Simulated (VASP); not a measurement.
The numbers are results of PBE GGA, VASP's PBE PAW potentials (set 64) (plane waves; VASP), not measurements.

VASP ran on this input.

**KPOINTS**
```
K-points
0
Gamma
4 3 1
```

### INCAR
```
SYSTEM = SrTe(110) slab
PREC = Normal
ENCUT = 400
EDIFF = 1E-5
NELM = 100
ALGO = Normal
LREAL = .FALSE.
LASPH = .TRUE.
ISMEAR = 0
SIGMA = 0.05
GGA = PE
LMAXMIX = 4
LWAVE = .TRUE.
LCHARG = .FALSE.
NELMIN = 4
LDIPOL = .TRUE.
IDIPOL = 3
DIPOL = 0.5 0.5 0.5
IBRION = 2
ISIF = 2
NSW = 50
EDIFFG = -0.03
```

File POSCAR:
```
SrTe(110) slab
1
    4.7546642576     0.0000000000     0.0000000000
    0.0000000000     6.7241109100    -0.0000000000
   -0.0000000000    -0.0000000000    29.4083867144
Te Sr
6 6
Direct
  0.5000000000   0.0000000000   0.2979040000
  0.5000000000   0.0000000000   0.4595810000
  0.0000000000   0.5000000000   0.3787420000
  0.5000000000   0.0000000000   0.6212580000
  0.0000000000   0.5000000000   0.5404190000
  0.0000000000   0.5000000000   0.7020960000
  0.5000000000   0.5000000000   0.2979040000
  0.0000000000   0.0000000000   0.3787420000
  0.5000000000   0.5000000000   0.4595810000
  0.0000000000   0.0000000000   0.5404190000
  0.5000000000   0.5000000000   0.6212580000
  0.0000000000   0.0000000000   0.7020960000
```

POTCAR, in this order: Te Sr_sv (PBE.64 set). Program: vasp_std.

Output of the run:

### OUTCAR
```
 ion  position               nearest neighbor table
   1  0.500  0.000  0.298-   8 3.36   8 3.36   7 3.36   7 3.36
   2  0.500  0.000  0.460-  10 3.36  10 3.36   9 3.36   9 3.36   8 3.36   8 3.36
   3  0.000  0.500  0.379-   7 3.36   7 3.36   8 3.36   8 3.36   9 3.36   9 3.36
   4  0.500  0.000  0.621-  12 3.36  12 3.36  11 3.36  11 3.36  10 3.36  10 3.36
   5  0.000  0.500  0.540-   9 3.36   9 3.36  10 3.36  10 3.36  11 3.36  11 3.36
   6  0.000  0.500  0.702-  11 3.36  11 3.36  12 3.36  12 3.36
   7  0.500  0.500  0.298-   3 3.36   3 3.36   1 3.36   1 3.36   8 4.75   8 4.75   8 4.75   8 4.75
                             9 4.75
   8  0.000  0.000  0.379-   1 3.36   1 3.36   3 3.36   3 3.36   2 3.36   2 3.36   7 4.75   7 4.75
                             7 4.75   7 4.75  10 4.75   9 4.75   9 4.75   9 4.75   9 4.75
   9  0.500  0.500  0.460-   5 3.36   5 3.36   2 3.36   2 3.36   3 3.36   3 3.36  10 4.75  10 4.75
                            10 4.75  10 4.75   7 4.75  11 4.75   8 4.75   8 4.75   8 4.75   8 4.75
  10  0.000  0.000  0.540-   2 3.36   2 3.36   5 3.36   5 3.36   4 3.36   4 3.36   9 4.75   9 4.75
                             9 4.75   9 4.75   8 4.75  12 4.75  11 4.75  11 4.75  11 4.75  11 4.75
  11  0.500  0.500  0.621-   6 3.36   6 3.36   4 3.36   4 3.36   5 3.36   5 3.36  12 4.75  12 4.75
                            12 4.75  12 4.75   9 4.75  10 4.75  10 4.75  10 4.75  10 4.75
  12  0.000  0.000  0.702-   4 3.36   4 3.36   6 3.36   6 3.36  11 4.75  11 4.75  11 4.75  11 4.75
                            10 4.75
  LATTYP: Found a simple orthorhombic cell.
 ALAT       =     4.7546642576
 B/A-ratio  =     1.4142136112
 C/A-ratio  =     6.1851657911
 Subroutine PRICEL returns:
 Original cell was already a primitive cell.
...
```

File OSZICAR:
```
...
DAV:   2    -0.472660879590E+02   -0.12739E+00   -0.18647E+00   705   0.465E+00    0.179E+00
DAV:   3    -0.472727883464E+02   -0.67004E-02   -0.13382E-01  1024   0.847E-01    0.825E-01
DAV:   4    -0.472747456590E+02   -0.19573E-02   -0.81499E-03   894   0.273E-01    0.253E-01
DAV:   5    -0.472756081162E+02   -0.86246E-03   -0.13353E-03  1119   0.908E-02    0.148E-01
DAV:   6    -0.472760513789E+02   -0.44326E-03   -0.16439E-04   765   0.333E-02    0.535E-02
DAV:   7    -0.472763363666E+02   -0.28499E-03   -0.84807E-05   667   0.210E-02    0.136E-02
DAV:   8    -0.472765223331E+02   -0.18597E-03   -0.35395E-05   559   0.114E-02    0.922E-03
DAV:   9    -0.472766926666E+02   -0.17033E-03   -0.36709E-05   548   0.100E-02    0.479E-03
DAV:  10    -0.472767849239E+02   -0.92257E-04   -0.17659E-05   542   0.704E-03    0.292E-03
DAV:  11    -0.472768668272E+02   -0.81903E-04   -0.21531E-05   549   0.650E-03    0.209E-03
DAV:  12    -0.472768825636E+02   -0.15736E-04   -0.22788E-06   527   0.286E-03    0.125E-03
DAV:  13    -0.472768879853E+02   -0.54217E-05   -0.68323E-07   484   0.178E-03
   3 F= -.47276888E+02 E0= -.47276888E+02  d E =-.174002E+00
       N       E                     dE             d eps       ncg     rms          rms(c)
DAV:   1    -0.472757829086E+02    0.10997E-02   -0.13923E+00   684   0.377E+00    0.647E-01
DAV:   2    -0.472783875314E+02   -0.26046E-02   -0.41585E-02   705   0.694E-01    0.283E-01
DAV:   3    -0.472784840394E+02   -0.96508E-04   -0.31574E-03   984   0.124E-01    0.129E-01
DAV:   4    -0.472784906282E+02   -0.65888E-05   -0.16118E-04   928   0.368E-02    0.376E-02
DAV:   5    -0.472784951902E+02   -0.45619E-05   -0.16948E-05   584   0.119E-02
   4 F= -.47278495E+02 E0= -.47278495E+02  d E =-.175609E+00
       N       E                     dE             d eps       ncg     rms          rms(c)
DAV:   1    -0.472862379161E+02   -0.77473E-02   -0.23684E+00   684   0.466E+00    0.642E-01
DAV:   2    -0.472904675553E+02   -0.42296E-02   -0.71477E-02   740   0.880E-01    0.326E-01
DAV:   3    -0.472908506269E+02   -0.38307E-03   -0.60637E-03  1008   0.154E-01    0.169E-01
DAV:   4    -0.472908340861E+02    0.16541E-04   -0.20862E-04   896   0.465E-02    0.808E-02
DAV:   5    -0.472908454282E+02   -0.11342E-04   -0.10999E-04   832   0.286E-02    0.221E-02
DAV:   6    -0.472908642378E+02   -0.18810E-04   -0.37552E-05   663   0.146E-02    0.120E-02
DAV:   7    -0.472908710877E+02   -0.68499E-05   -0.46996E-06   504   0.641E-03
   5 F= -.47290871E+02 E0= -.47290871E+02  d E =-.123759E-01
       N       E                     dE             d eps       ncg     rms          rms(c)
DAV:   1    -0.472557651306E+02    0.35099E-01   -0.21351E+01   684   0.140E+01    0.196E+00
DAV:   2    -0.472958549191E+02   -0.40090E-01   -0.66060E-01   739   0.267E+00    0.991E-01
DAV:   3    -0.472994546064E+02   -0.35997E-02   -0.55917E-02  1032   0.478E-01    0.509E-01
DAV:   4    -0.472992982971E+02    0.15631E-03   -0.19133E-03   912   0.144E-01    0.249E-01
DAV:   5    -0.472993494533E+02   -0.51156E-04   -0.10039E-03  1008   0.896E-02    0.672E-02
DAV:   6    -0.472994313925E+02   -0.81939E-04   -0.37138E-04   728   0.429E-02    0.392E-02
DAV:   7    -0.472994570773E+02   -0.25685E-04   -0.56751E-05   792   0.160E-02    0.224E-02
DAV:   8    -0.472994942351E+02   -0.37158E-04   -0.72425E-06   534   0.838E-03    0.127E-02
DAV:   9    -0.472995474572E+02   -0.53222E-04   -0.96856E-06   550   0.779E-03    0.395E-03
DAV:  10    -0.472995841674E+02   -0.36710E-04   -0.47923E-06   534   0.479E-03    0.255E-03
DAV:  11    -0.472996249525E+02   -0.40785E-04   -0.79804E-06   527   0.417E-03    0.196E-03
DAV:  12    -0.472996398186E+02   -0.14866E-04   -0.20050E-06   511   0.252E-03    0.140E-03
DAV:  13    -0.472996498333E+02   -0.10015E-04   -0.24558E-06   511   0.218E-03    0.539E-04
DAV:  14    -0.472996545827E+02   -0.47494E-05   -0.10782E-06   503   0.157E-03
   6 F= -.47299655E+02 E0= -.47299655E+02  d E =-.211594E-01
       N       E                     dE             d eps       ncg     rms          rms(c)
DAV:   1    -0.472978547145E+02    0.17951E-02   -0.18757E+00   684   0.416E+00    0.583E-01
DAV:   2    -0.473012352178E+02   -0.33805E-02   -0.56707E-02   740   0.786E-01    0.295E-01
DAV:   3    -0.473015373463E+02   -0.30213E-03   -0.48079E-03  1048   0.138E-01    0.153E-01
DAV:   4    -0.473015218763E+02    0.15470E-04   -0.15794E-04   856   0.405E-02    0.735E-02
DAV:   5    -0.473015212790E+02    0.59736E-06   -0.86777E-05   863   0.263E-02
   7 F= -.47301521E+02 E0= -.47301521E+02  d E =-.230261E-01
       N       E                     dE             d eps       ncg     rms          rms(c)
DAV:   1    -0.473050381437E+02   -0.35163E-02   -0.21174E+00   684   0.509E+00    0.655E-01
DAV:   2    -0.473107798672E+02   -0.57417E-02   -0.77404E-02   706   0.978E-01    0.298E-01
DAV:   3    -0.473110746414E+02   -0.29477E-03   -0.47490E-03   992   0.161E-01    0.174E-01
DAV:   4    -0.473110089649E+02    0.65677E-04   -0.20755E-04   750   0.477E-02    0.954E-02
DAV:   5    -0.473109761393E+02    0.32826E-04   -0.15024E-04   759   0.313E-02    0.190E-02
DAV:   6    -0.473109755249E+02    0.61438E-06   -0.30763E-05   632   0.149E-02
   8 F= -.47310976E+02 E0= -.47310976E+02  d E =-.945425E-02
       N       E                     dE             d eps       ncg     rms          rms(c)
DAV:   1    -0.472695035509E+02    0.41473E-01   -0.19058E+01   684   0.153E+01    0.197E+00
DAV:   2    -0.473217539147E+02   -0.52250E-01   -0.70374E-01   722   0.295E+00    0.885E-01
DAV:   3    -0.473243599801E+02   -0.26061E-02   -0.43105E-02  1032   0.492E-01    0.519E-01
DAV:   4    -0.473238265372E+02    0.53344E-03   -0.18105E-03   822   0.139E-01    0.283E-01
DAV:   5    -0.473237795439E+02    0.46993E-04   -0.13134E-03   903   0.928E-02    0.562E-02
DAV:   6    -0.473239455754E+02   -0.16603E-03   -0.26362E-04   646   0.410E-02    0.523E-02
DAV:   7    -0.473239704001E+02   -0.24825E-04   -0.28476E-05   680   0.129E-02    0.320E-02
DAV:   8    -0.473240822131E+02   -0.11181E-03   -0.19307E-05   532   0.989E-03    0.128E-02
DAV:   9    -0.473242295595E+02   -0.14735E-03   -0.36207E-05   524   0.115E-02    0.134E-02
DAV:  10    -0.473242504556E+02   -0.20896E-04   -0.22690E-06   509   0.418E-03    0.747E-03
DAV:  11    -0.473243321645E+02   -0.81709E-04   -0.12841E-05   508   0.562E-03    0.601E-03
DAV:  12    -0.473243938882E+02   -0.61724E-04   -0.11531E-05   533   0.496E-03    0.362E-03
DAV:  13    -0.473244186126E+02   -0.24724E-04   -0.29782E-06   518   0.289E-03    0.367E-03
DAV:  14    -0.473244390326E+02   -0.20420E-04   -0.46721E-06   509   0.317E-03    0.257E-03
DAV:  15    -0.473244407399E+02   -0.17074E-05   -0.36842E-07   501   0.167E-03
   9 F= -.47324441E+02 E0= -.47324441E+02  d E =-.229195E-01
       N       E                     dE             d eps       ncg     rms          rms(c)
DAV:   1    -0.473240604073E+02    0.37863E-03   -0.17192E-01   686   0.145E+00    0.187E-01
DAV:   2    -0.473245247250E+02   -0.46432E-03   -0.62755E-03   706   0.279E-01    0.850E-02
DAV:   3    -0.473245480873E+02   -0.23362E-04   -0.38890E-04  1000   0.460E-02    0.491E-02
DAV:   4    -0.473245412890E+02    0.67983E-05   -0.15517E-05   566   0.134E-02
  10 F= -.47324541E+02 E0= -.47324541E+02  d E =-.230200E-01
       N       E                     dE             d eps       ncg     rms          rms(c)
DAV:   1    -0.473236179850E+02    0.93010E-03   -0.13914E+00   686   0.345E+00    0.464E-01
DAV:   2    -0.473258776108E+02   -0.22596E-02   -0.37449E-02   717   0.639E-01    0.211E-01
DAV:   3    -0.473261343276E+02   -0.25672E-03   -0.37828E-03  1048   0.115E-01    0.965E-02
DAV:   4    -0.473261576508E+02   -0.23323E-04   -0.61680E-05   920   0.242E-02    0.320E-02
DAV:   5    -0.473261650538E+02   -0.74030E-05   -0.75241E-06   510   0.969E-03
  11 F= -.47326165E+02 E0= -.47326165E+02  d E =-.162376E-02
```

OUTCAR:
```
------------------------ aborting loop because EDIFF is reached ----------------------------------------
  FORCE on cell =-STRESS in cart. coord.  units (eV):
  Direction    XX          YY          ZZ          XY          YZ          ZX
  --------------------------------------------------------------------------------------
  Total        2.3249285     -5.8054811     -0.2672173      0.0000000      0.0000000      0.0000000
  in kB        3.9618156     -9.8928830     -0.4553541      0.0000000      0.0000000      0.0000000
  external PRESSURE =      -2.1288072 kB  Pullay stress =       0.0000000 kB
  volume of cell :      940.21
      direct lattice vectors                 reciprocal lattice vectors
     4.754664258  0.000000000  0.000000000     0.210319792  0.000000000  0.000000000
     0.000000000  6.724110910  0.000000000     0.000000000  0.148718546  0.000000000
     0.000000000  0.000000000 29.408386714     0.000000000  0.000000000  0.034003905
 POSITION                                       TOTAL-FORCE (eV/Angst)
 -----------------------------------------------------------------------------------
      2.37733      0.00000      8.68445         0.000000      0.000000      0.017090
      2.37733      0.00000     13.47847         0.000000      0.000000     -0.004594
      0.00000      3.36206     11.16858         0.000000      0.000000     -0.001917
      2.37733      0.00000     18.23980         0.000000      0.000000      0.001917
      0.00000      3.36206     15.92991         0.000000      0.000000      0.004594
      0.00000      3.36206     20.72394         0.000000      0.000000     -0.017090
      2.37733      3.36206      8.99686         0.000000      0.000000      0.000529
      0.00000      0.00000     10.97911         0.000000      0.000000     -0.007270
      2.37733      3.36206     13.60668         0.000000      0.000000      0.015111
      0.00000      0.00000     15.80170         0.000000      0.000000     -0.015111
      2.37733      3.36206     18.42928         0.000000      0.000000      0.007270
      0.00000      0.00000     20.41153         0.000000      0.000000     -0.000529
 -----------------------------------------------------------------------------------
    total drift:                                0.000000     -0.000000      0.000000
  FREE ENERGIE OF THE ION-ELECTRON SYSTEM (eV)
  ---------------------------------------------------
  free  energy   TOTEN  =       -47.3261650538 eV

  energy  without entropy=      -47.3261650538  energy(sigma->0) =      -47.32616505

 reached required accuracy - stopping structural energy minimisation
```
(Selected blocks of OUTCAR.)

### CONTCAR
```
SrTe(110) slab
   1.00000000000000
     4.7546642576000000    0.0000000000000000    0.0000000000000000
     0.0000000000000000    6.7241109100000003    0.0000000000000000
     0.0000000000000000    0.0000000000000000   29.4083867143999989
  Te              Sr
     6     6
Direct
     0.5000000000000000    0.0000000000000000    0.2953051467196738
     0.5000000000000000    0.0000000000000000    0.4583207764222247
     0.0000000000000000    0.5000000000000000    0.3797754299596808
     0.5000000000000000    0.0000000000000000    0.6202245700403194
     0.0000000000000000    0.5000000000000000    0.5416792235777752
     0.0000000000000000    0.5000000000000000    0.7046948532803261
     0.5000000000000000    0.5000000000000000    0.3059284188789249
     0.0000000000000000    0.0000000000000000    0.3733325749253129
     0.5000000000000000    0.5000000000000000    0.4626803586496103
     0.0000000000000000    0.0000000000000000    0.5373196413503898
     0.5000000000000000    0.5000000000000000    0.6266674250746872
     0.0000000000000000    0.0000000000000000    0.6940715811210750
```

### OUTCAR
```
 val. band max:       -0.6723821408   @ k =   0.0000   0.0000   0.0000

 cond. band min:       0.9291304892   @ k =   0.5000   0.0000   0.0000


 Fermi energy:        -0.3829494001

 k-point     1 :       0.0000    0.0000    0.0000
  band No.  band energies     occupation
      1     -36.4980      2.00000
      2     -36.4980      2.00000
      3     -35.8555      2.00000
      4     -35.8523      2.00000
      5     -35.5104      2.00000
      6     -35.5104      2.00000
      7     -18.5797      2.00000
      8     -18.5797      2.00000
      9     -18.5244      2.00000
     10     -18.5244      2.00000
     11     -18.3781      2.00000
     12     -18.3780      2.00000
     13     -17.8973      2.00000
     14     -17.8869      2.00000
     15     -17.8852      2.00000
     16     -17.8630      2.00000
     17     -17.8439      2.00000
     18     -17.8402      2.00000
     19     -17.5827      2.00000
     20     -17.5827      2.00000
     21     -17.5219      2.00000
     22     -17.5205      2.00000
     23     -17.4838      2.00000
     24     -17.4836      2.00000
     25     -10.9631      2.00000
     26     -10.8731      2.00000
     27     -10.5217      2.00000
     28     -10.4091      2.00000
     29      -9.8270      2.00000
     30      -9.8215      2.00000
     31      -3.2031      2.00000
     32      -3.0695      2.00000
     33      -2.9174      2.00000
     34      -2.7191      2.00000
     35      -2.5088      2.00000
     36      -2.2417      2.00000
     37      -2.2016      2.00000
     38      -2.1361      2.00000
     39      -2.1282      2.00000
     40      -1.8100      2.00000
     41      -1.6959      2.00000
     42      -1.4274      2.00000
     43      -1.4054      2.00000
     44      -1.3527      2.00000
     45      -1.2211      2.00000
     46      -1.1618      2.00000
     47      -0.7228      2.00000
     48      -0.6724      2.00000
     49       0.9962      0.00000
     50       1.1246      0.00000
     51       1.4020      0.00000
...
```

Unless said otherwise, spin-orbit coupling is left out, though it shifts the bands of the heavy elements here.

The cell is a thin slab with vacuum, built from SrTe (rock salt): (110) face.
